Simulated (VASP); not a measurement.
# K3BrCl2 (P6_3/mmc) in VASP: single point with PBE

Aim: the single point of K3BrCl2 with PBE.

Everything below comes from runs of VASP 6.6.1. Logs are shortened: lines on timing, memory, paths and dates and some standing lists are left out, and cuts for length are marked.

### Step 1. The cell of the first run

Symmetry: P6_3/mmc, No. 194, hexagonal system. Conventional cell: a = 4.556 Å, b = 4.556 Å, c = 22.824 Å, α = 90.00°, β = 90.00°, γ = 120.00°. K (site symmetry -3m) has 6 Cl at 3.20 Å within 4.2 Å. K (site symmetry 3m) has 3 Cl at 3.20 Å and 3 Br at 3.33 Å and 1 K at 4.10 Å within 4.2 Å. Br (site symmetry -6m2) has 6 K at 3.33 Å and 6 Br at 4.56 Å and 6 Cl at 4.69 Å within 4.7 Å. Within 4.2 Å of Cl (site symmetry 3m) lie 6 K at 3.20 Å.

### Step 2. Single point, PBE

The input, INCAR:

```
SYSTEM = K3BrCl2
  ALGO = Normal
  EDIFF = 1E-6
  ENCUT = 500
  GGA = PE
  GGA_COMPAT = .False.
  ISIF = 2
  ISMEAR = 0
  LASPH = .True.
  LCHARG = .True.
  LELF = .True.
  LREAL = .False.
  LVHAR = .True.
  LWAVE = .False.
  NBANDS = 60
  NELM = 120
  PREC = Accurate
  SIGMA = 0.02
```

The input, KPOINTS:

```
k-points
0
Gamma
  8 8 1
  0 0 0
```

The input, POSCAR:

```
K3BrCl2
1.0
    4.5558123652      0.0000000000      0.0000000000
   -2.2779061826      3.9454492432      0.0000000000
    0.0000000000      0.0000000000     22.8244606568
K Br Cl
6 2 4
Direct
    0.0000000000      0.0000000000      0.5000000000
    0.0000000000      0.0000000000      0.0000000000
    0.3333333333      0.6666666667      0.3397746257
    0.6666666667      0.3333333333      0.8397746257
    0.6666666667      0.3333333333      0.6602253743
    0.3333333333      0.6666666667      0.1602253743
    0.0000000000      0.0000000000      0.2500000000
    0.0000000000      0.0000000000      0.7500000000
    0.3333333333      0.6666666667      0.9199879061
    0.6666666667      0.3333333333      0.4199879061
    0.6666666667      0.3333333333      0.0800120939
    0.3333333333      0.6666666667      0.5800120939
```

Potentials or basis: VASP PAW PBE potentials, release 64 (K_sv, Br, Cl).

On the command line:

```bash
$ cat potpaw_PBE.64/K_sv/POTCAR potpaw_PBE.64/Br/POTCAR potpaw_PBE.64/Cl/POTCAR > POTCAR
$ mpirun -np 1 vasp_std > vasp.out
```

OUTCAR:

```text
SYSTEM = K3BrCl2
   EDIFF = 1E-6
   ENCUT = 500
   GGA = PE
   ISIF = 2
   ISMEAR = 0
   LASPH = .True.
   LREAL = .False.
   NELM = 120
   PREC = Accurate

 ion  position               nearest neighbor table
   1  0.000  0.000  0.500-  10 3.20  12 3.20  10 3.20  12 3.20  10 3.20  12 3.20
   2  0.000  0.000  0.000-   9 3.20  11 3.20  11 3.20   9 3.20  11 3.20   9 3.20
   3  0.333  0.667  0.340-  10 3.20  10 3.20  10 3.20
   4  0.667  0.333  0.840-   9 3.20   9 3.20   9 3.20
   5  0.667  0.333  0.660-  12 3.20  12 3.20  12 3.20
   6  0.333  0.667  0.160-  11 3.20  11 3.20  11 3.20
   7  0.000  0.000  0.250-
   8  0.000  0.000  0.750-
   9  0.333  0.667  0.920-   2 3.20   2 3.20   2 3.20   4 3.20   4 3.20   4 3.20
  10  0.667  0.333  0.420-   1 3.20   1 3.20   1 3.20   3 3.20   3 3.20   3 3.20
  11  0.667  0.333  0.080-   2 3.20   2 3.20   2 3.20   6 3.20   6 3.20   6 3.20
  12  0.333  0.667  0.580-   1 3.20   1 3.20   1 3.20   5 3.20   5 3.20   5 3.20

  LATTYP: Found a hexagonal cell.
 ALAT       =     4.5558123652
 C/A-ratio  =     5.0099650352

  Lattice vectors:

 A1 = (   4.5558123652,   0.0000000000,   0.0000000000)
 A2 = (  -2.2779061826,   3.9454492432,   0.0000000000)
 A3 = (   0.0000000000,   0.0000000000,  22.8244606568)

Analysis of symmetry for initial positions (statically):
=====================================================================
 Subroutine PRICEL returns:
 Original cell was already a primitive cell.

 Routine SETGRP: Setting up the symmetry group for a
 hexagonal supercell.

 Subroutine GETGRP returns: Found 24 space group operations
 (whereof 12 operations were pure point group operations)
 out of a pool of 24 trial point group operations.

The static configuration has the point symmetry D_3d.
 The point group associated with its full space group is D_6h.

Analysis of symmetry for dynamics (positions and initial velocities):
=====================================================================
 Subroutine PRICEL returns:
 Original cell was already a primitive cell.

 Routine SETGRP: Setting up the symmetry group for a
 hexagonal supercell.

 Subroutine GETGRP returns: Found 24 space group operations
 (whereof 12 operations were pure point group operations)
 out of a pool of 24 trial point group operations.

The dynamic configuration has the point symmetry D_3d.
 The point group associated with its full space group is D_6h.

 Subroutine INISYM returns: Found 24 space group operations
 (whereof 12 operations are pure point group operations),
 and found     1 'primitive' translations

----------------------------------------------------------------------------------------

                                     Primitive cell

  volume of cell :     410.2634

  direct lattice vectors                    reciprocal lattice vectors
     4.555812365  0.000000000  0.000000000     0.219499821  0.126728281  0.000000000
    -2.277906183  3.945449243  0.000000000     0.000000000  0.253456562  0.000000000
     0.000000000  0.000000000 22.824460657     0.000000000  0.000000000  0.043812645

  length of vectors
     4.555812365  4.555812365 22.824460657     0.253456562  0.253456562  0.043812645

  position of ions in fractional coordinates (direct lattice)
     0.000000000  0.000000000  0.500000000
     0.000000000  0.000000000  0.000000000
     0.333333333  0.666666667  0.339774626
     0.666666667  0.333333333  0.839774626
     0.666666667  0.333333333  0.660225374
     0.333333333  0.666666667  0.160225374
     0.000000000  0.000000000  0.250000000
     0.000000000  0.000000000  0.750000000
     0.333333333  0.666666667  0.919987906
     0.666666667  0.333333333  0.419987906
     0.666666667  0.333333333  0.080012094
     0.333333333  0.666666667  0.580012094

  ion indices of the primitive-cell ions
   primitive index   ion index
                 1           1
                 2           2
                 3           3
                 4           4
                 5           5
                 6           6
                 7           7
                 8           8
                 9           9
                10          10
                11          11
                12          12

----------------------------------------------------------------------------------------

 KPOINTS: k-points

Automatic generation of k-mesh.
 Grid dimensions read from file:
 generate k-points for:    8    8    1

 Generating k-lattice:

  Cartesian coordinates                     Fractional coordinates (reciprocal lattice)
     0.027437478  0.015841035  0.000000000     0.125000000 -0.000000000  0.000000000
     0.000000000  0.031682070  0.000000000     0.000000000  0.125000000  0.000000000
     0.000000000  0.000000000  0.043812645     0.000000000  0.000000000  1.000000000

  Length of vectors
     0.031682070  0.031682070  0.043812645

  Shift w.r.t. Gamma in fractional coordinates (k-lattice)
     0.000000000  0.000000000  0.000000000

 Subroutine IBZKPT returns following result:
 ===========================================

 Found     10 irreducible k-points:

 Following reciprocal coordinates:
            Coordinates               Weight
  0.000000  0.000000  0.000000      1.000000
  0.125000 -0.000000  0.000000      6.000000
  0.250000 -0.000000  0.000000      6.000000
  0.375000  0.000000  0.000000      6.000000
  0.500000 -0.000000  0.000000      3.000000
  0.125000  0.125000  0.000000      6.000000
  0.250000  0.125000  0.000000     12.000000
  0.375000  0.125000  0.000000     12.000000
  0.250000  0.250000  0.000000      6.000000
  0.375000  0.250000  0.000000      6.000000
   k-points           NKPTS =     10   k-points in BZ     NKDIM =     10   number of bands    NBANDS=     60
   number of dos      NEDOS =    301   number of ions     NIONS =     12
   total plane-waves  NPLWV = 217728
   dimension x,y,z NGX =    36 NGY =   36 NGZ =  168
   dimension x,y,z NGXF=    72 NGYF=   72 NGZF=  336
   ions per type =               6   2   4
   NGX,Y,Z   is equivalent  to a cutoff of  13.14, 13.14, 12.24 a.u.
   NGXF,Y,Z  is equivalent  to a cutoff of  26.27, 26.27, 24.47 a.u.
 SYSTEM =  K3BrCl2
   PREC   = accura    normal or accurate (medium, high low for compatibility)
   ISTART =      0    job   : 0-new  1-cont  2-samecut
   ICHARG =      2    charge: 1-file 2-atom 10-const
   ISPIN  =      1    spin polarized calculation?
   LNONCOLLINEAR =      F non collinear calculations
   LSORBIT =      F    spin-orbit coupling
   LASPH  =      T    aspherical Exc in radial PAW
   ENCUT  =  500.0 eV  36.75 Ry    6.06 a.u.   8.31  8.31 41.61*2*pi/ulx,y,z
   NELM   =    120;   NELMIN=  2; NELMDL= -5     # of ELM steps
   EDIFF  = 0.1E-05   stopping-criterion for ELM
   LREAL  =      F    real-space projection
   EDIFFG = 0.1E-04   stopping-criterion for IOM
   NSW    =      0    number of steps for IOM
   IBRION =     -1    ionic relax: 0-MD 1-quasi-New 2-CG
   NFREE  =      0    steps in history (QN), initial steepest desc. (CG)
   ISIF   =      2    stress and relaxation
   ISYM   =      2    0-nonsym 1-usesym 2-fastsym
   POTIM  = 0.5000    time-step for ionic-motion
   TEBEG  =    0.0;   TEEND  =   0.0 temperature during run
   PSTRESS=    0.0 pullay stress
   NELECT =      96.0000    total number of electrons
   NUPDOWN=      -1.0000    fix difference up-down
   EMIN   =  10.00;   EMAX   =-10.00  energy-range for DOS
   EFERMI =   0.00;   METHOD = LEGACY
   ISMEAR =     0;   SIGMA  =   0.02  broadening in eV -4-tet -1-fermi 0-gaus
   EFERMI_NEDOS =   21; number of points for ismear=-14 and -15
   IALGO  =     38    algorithm
   IMIX   =      4    mixing-type and parameters
     AMIX     =   0.40;   BMIX     =  1.00
     AMIX_MAG =   1.60;   BMIX_MAG =  1.00
  volume/ion in A,a.u.               =      34.19       230.72
  Fermi-wavevector in a.u.,A,eV,Ry     =   1.008814  1.906381 13.846718  1.017705
  Thomas-Fermi vector in A             =   2.141704
   LORBIT       =      0    0 simple, 1 ext, 2 COOP (PROOUT), +10 PAW based schemes
   GGA     = PE    functional components
   LHFCALC =     F    Hartree Fock is set to
   AEXX    =    0.0000 exact exchange contribution
   IVDW    =     0    specifies the selected vdW correction
   LEPSILON=     F    determine dielectric tensor
   LRPA    =     F    only Hartree local field effects (RPA)
 non-spin polarized calculation
 Gauss-broadening in eV      SIGMA  =   0.02
  energy-cutoff  :      500.00
  volume of cell :      410.26
 maximum number of plane-waves:     10467
 NGX is ok and might be reduce to    36
   NGX = 17   NGY = 17   NGZ = 83

 number of electron      96.0000009 magnetization

 Free energy of the ion-electron system (eV)
  ---------------------------------------------------
  ext. energy  EPLUGINS =         0.00000000
  ---------------------------------------------------
  free energy    TOTEN  =       -39.57706614 eV

  energy without entropy =      -39.57706614  energy(sigma->0) =      -39.57706614

 E-fermi :  -1.4038     XC(G=0):  -7.3042

 val. band max:       -1.5749362309   @ k =   0.0000   0.0000   0.0000
 cond. band min:       2.8022924739   @ k =   0.0000   0.0000   0.0000
 fundamental gap:      4.3772287049
 Fermi energy:        -1.4038206446

 k-point     1 :       0.0000    0.0000    0.0000
  band No.  band energies     occupation
      1     -29.5194      2.00000
      2     -29.5191      2.00000
      3     -29.5085      2.00000
      4     -29.5077      2.00000
      5     -29.5040      2.00000
      6     -29.5034      2.00000
[... 52 lines left out ...]
     59       6.2145      0.00000
     60       6.2376      0.00000

 k-point     2 :       0.1250   -0.0000    0.0000
  band No.  band energies     occupation
      1     -29.5185      2.00000
      2     -29.5183      2.00000
      3     -29.5078      2.00000
      4     -29.5071      2.00000
      5     -29.5034      2.00000
      6     -29.5028      2.00000
[... 52 lines left out ...]
     59       6.0229      0.00000
     60       6.2569      0.00000

 k-point     3 :       0.2500   -0.0000    0.0000
  band No.  band energies     occupation
      1     -29.5166      2.00000
      2     -29.5164      2.00000
      3     -29.5061      2.00000
      4     -29.5056      2.00000
      5     -29.5018      2.00000
      6     -29.5014      2.00000
[... 430 lines left out ...]
     59       5.9894      0.00000
     60       6.1868      0.00000

 k-point    10 :       0.3750    0.2500    0.0000
  band No.  band energies     occupation
      1     -29.5132      2.00000
      2     -29.5132      2.00000
      3     -29.5031      2.00000
      4     -29.5031      2.00000
      5     -29.4990      2.00000
      6     -29.4990      2.00000
[... 52 lines left out ...]
     59       6.1904      0.00000
     60       6.5667      0.00000

------------------------ aborting loop because EDIFF is reached ----------------------------------------

  FORCE on cell =-STRESS in cart. coord.  units (eV):
  Direction    XX          YY          ZZ          XY          YZ          ZX
  --------------------------------------------------------------------------------------
  -------------------------------------------------------------------------------------
  Total        0.0221147      0.0221147      0.0247034     -0.0000000      0.0000000      0.0000000
  in kB        0.0863631      0.0863631      0.0964727     -0.0000000      0.0000000      0.0000000
  external PRESSURE =       0.0897329 kB  Pullay stress =       0.0000000 kB

 VOLUME and BASIS-vectors are now :
 -----------------------------------------------------------------------------
  energy-cutoff  :      500.00
  volume of cell :      410.26
      direct lattice vectors                 reciprocal lattice vectors
     4.555812365  0.000000000  0.000000000     0.219499821  0.126728281  0.000000000
    -2.277906183  3.945449243  0.000000000     0.000000000  0.253456562  0.000000000
     0.000000000  0.000000000 22.824460657     0.000000000  0.000000000  0.043812645

 POSITION                                       TOTAL-FORCE (eV/Angst)
 -----------------------------------------------------------------------------------
      0.00000      0.00000     11.41223        -0.000000     -0.000000      0.000000
      0.00000      0.00000      0.00000        -0.000000     -0.000000      0.000000
     -0.00000      2.63030      7.75517         0.000000     -0.000000      0.000812
      2.27791      1.31515     19.16740        -0.000000      0.000000      0.000812
      2.27791      1.31515     15.06929        -0.000000      0.000000     -0.000812
     -0.00000      2.63030      3.65706         0.000000     -0.000000     -0.000812
      0.00000      0.00000      5.70612        -0.000000     -0.000000     -0.000000
      0.00000      0.00000     17.11835        -0.000000     -0.000000     -0.000000
     -0.00000      2.63030     20.99823        -0.000000      0.000000     -0.002709
      2.27791      1.31515      9.58600         0.000000     -0.000000     -0.002709
      2.27791      1.31515      1.82623         0.000000     -0.000000      0.002709
     -0.00000      2.63030     13.23846        -0.000000      0.000000      0.002709
 -----------------------------------------------------------------------------------
    total drift:                               -0.000000      0.000000      0.000000

  FREE ENERGIE OF THE ION-ELECTRON SYSTEM (eV)
  ---------------------------------------------------
  free  energy   TOTEN  =       -39.5770661428 eV

  energy  without entropy=      -39.5770661428  energy(sigma->0) =      -39.57706614
```

Run time: 11 min. Hardware: 1 thread of Intel Xeon 8259CL, shared host; peak memory 0.61 GiB.

What came out:

```yaml
Free_energy: -39.5771 eV
Pressure: 0.0 GPa
Band_gap_on_the_k_mesh: 4.38 eV
```

Forces on the atoms (eV/Å):
```
K    0.000  0.000  0.000
K    0.000  0.000  0.000
K    0.000  0.000  0.001
K    0.000  0.000  0.001
K    0.000  0.000 -0.001
K    0.000  0.000 -0.001
Br   0.000  0.000  0.000
Br   0.000  0.000  0.000
Cl   0.000  0.000 -0.003
Cl   0.000  0.000 -0.003
Cl   0.000  0.000  0.003
Cl   0.000  0.000  0.003
```
